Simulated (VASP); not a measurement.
```xyz
64
Lattice="10.9371 0.0000 0.0000 0.0000 10.9371 0.0000 0.0000 0.0000 10.9371" Properties=species:S:1:pos:R:3 pbc="T T T"
Si     5.4685     0.0000     0.0000
Si     6.8357     1.3671     1.3671
Si     8.2028     2.7343     0.0000
Si     9.5699     4.1014     1.3671
Si     8.2028     0.0000     2.7343
Si     9.5699     1.3671     4.1014
Si     0.0000     0.0000     0.0000
Si     1.3671     1.3671     1.3671
Si     2.7343     2.7343     0.0000
Si     4.1014     4.1014     1.3671
Si     5.4685     5.4685     0.0000
Si     6.8357     6.8357     1.3671
Si     8.2028     8.2028     0.0000
Si     9.5699     9.5699     1.3671
Si     2.7343     0.0000     2.7343
Si     4.1014     1.3671     4.1014
Si     5.4685     2.7343     2.7343
Si     6.8404     4.1485     4.1414
Si     8.2028     5.4685     2.7343
Si     9.5699     6.8357     4.1014
Si     5.4685     0.0000     5.4685
Si     6.8357     1.3671     6.8357
Si     8.2028     2.7343     5.4685
Si     9.5699     4.1014     6.8357
Si     8.2028     0.0000     8.2028
Si     9.5699     1.3671     9.5699
Si     0.0000     5.4685     0.0000
Si     1.3671     6.8357     1.3671
Si     2.7343     8.2028     0.0000
Si     4.1014     9.5699     1.3671
Si     0.0000     2.7343     2.7343
Si     1.3671     4.1014     4.1014
Si     2.7343     5.4685     2.7343
Si     4.1121     6.8549     4.1055
Si     5.4685     8.2028     2.7343
Si     6.8357     9.5699     4.1014
Si     0.0000     0.0000     5.4685
Si     1.3671     1.3671     6.8357
Si     2.7343     2.7343     5.4685
Si     4.1136     4.1486     6.8524
Si     6.8117     6.7944     6.8532
Si     8.2028     8.2028     5.4685
Si     9.5699     9.5699     6.8357
Si     2.7343     0.0000     8.2028
Si     4.1014     1.3671     9.5699
Si     5.4685     2.7343     8.2028
Si     6.8357     4.1014     9.5699
Si     8.2028     5.4685     8.2028
Si     9.5699     6.8357     9.5699
Si     0.0000     8.2028     2.7343
Si     1.3671     9.5699     4.1014
Si     0.0000     5.4685     5.4685
Si     1.3671     6.8357     6.8357
Si     2.7343     8.2028     5.4685
Si     4.1014     9.5699     6.8357
Si     0.0000     2.7343     8.2028
Si     1.3671     4.1014     9.5699
Si     2.7343     5.4685     8.2028
Si     4.1014     6.8357     9.5699
Si     5.4685     8.2028     8.2028
Si     6.8357     9.5699     9.5699
Si     0.0000     8.2028     8.2028
Si     1.3671     9.5699     9.5699
Ga     5.4632     5.4408     5.5074
```
Cell charge +1.

Method: PBE GGA, VASP's PBE PAW potentials (set 64) (plane waves; VASP). Settings: PREC = Normal, LREAL = Auto, ISYM = 0, NELECT = 254.0, EDIFF = 1E-5, 400 eV cut-off, 1×1×1 Γ-centred mesh, Gaussian smearing of 0.050 eV, potentials Si Ga.

The cell is charged, with a uniform compensating background. The supercell is sampled at Γ alone, which is coarse: total energies, pressure and levels can be off, energies of defects by several tenths of an eV.

The ions are relaxed. Which structure does the run end with?

```xyz
64
Lattice="10.9371 0.0000 0.0000 0.0000 10.9371 0.0000 0.0000 0.0000 10.9371" Properties=species:S:1:pos:R:3 pbc="T T T"
Si     5.4580    10.9312    10.9331
Si     6.8459     1.3690     1.3705
Si     8.1991     2.7310    10.9315
Si     9.5841     4.1084     1.3691
Si     8.1997    10.9310     2.7319
Si     9.5859     1.3668     4.1084
Si    10.9320    10.9313    10.9323
Si     1.3746     1.3751     1.3748
Si     2.7313     2.7319     0.0003
Si     4.1124     4.1099     1.3813
Si     5.4657     5.4639    10.9321
Si     6.8369     6.8371     1.3782
Si     8.1941     8.1947    10.9355
Si     9.5755     9.5750     1.3742
Si     2.7315     0.0018     2.7328
Si     4.1118     1.3813     4.1126
Si     5.4743     2.7236     2.7249
Si     6.8799     4.0901     4.0908
Si     8.2063     5.4503     2.7185
Si     9.5724     6.8359     4.1056
Si     5.4651    10.9313     5.4657
Si     6.8356     1.3798     6.8362
Si     8.2071     2.7169     5.4480
Si     9.5709     4.1036     6.8360
Si     8.1926     0.0006     8.1943
Si     9.5755     1.3732     9.5762
Si    10.9291     5.4600    10.9339
Si     1.3707     6.8447     1.3729
Si     2.7311     8.1994    10.9335
Si     4.1078     9.5862     1.3700
Si    10.9368     2.7314     2.7317
Si     1.3804     4.1096     4.1124
Si     2.7266     5.4720     2.7270
Si     4.0905     6.8817     4.0930
Si     5.4502     8.2073     2.7182
Si     6.8369     9.5725     4.1047
Si    10.9290    10.9302     5.4593
Si     1.3670     1.3680     6.8465
Si     2.7225     2.7225     5.4748
Si     4.0841     4.0880     6.8858
Si     6.8775     6.8826     6.8812
Si     8.2004     8.2007     5.4652
Si     9.5814     9.5840     6.8482
Si     2.7304    10.9317     8.2002
Si     4.1074     1.3662     9.5875
Si     5.4469     2.7162     8.2084
Si     6.8355     4.1028     9.5718
Si     8.1984     5.4650     8.1995
Si     9.5820     6.8460     9.5831
Si    10.9311     8.1993     2.7328
Si     1.3665     9.5875     4.1088
Si    10.9317     5.4640     5.4658
Si     1.3773     6.8374     6.8374
Si     2.7162     8.2089     5.4503
Si     4.1030     9.5735     6.8375
Si    10.9302     2.7316     8.1998
Si     1.3638     4.1083     9.5889
Si     2.7134     5.4501     8.2112
Si     4.1033     6.8363     9.5752
Si     5.4631     8.2023     8.2031
Si     6.8465     9.5856     9.5852
Si    10.9346     8.1943     8.1943
Si     1.3733     9.5745     9.5761
Ga     5.4380     5.4383     5.4446
```
Cell charge +1.

How much energy does the relaxation gain?

The energy (σ→0) changes by -3.7 meV/atom, in 14 ionic steps.

The cell is a supercell with a defect, built from Si (diamond): Ga_Si, charge +1. Ga is an acceptor in silicon, so +1 is not a usual charge state of this defect: it leaves two holes at the top of the valence band, and the distortion found can depend on the cell size and the Γ-only sampling. The run is not spin-polarised, so no state with unpaired spins was tried.
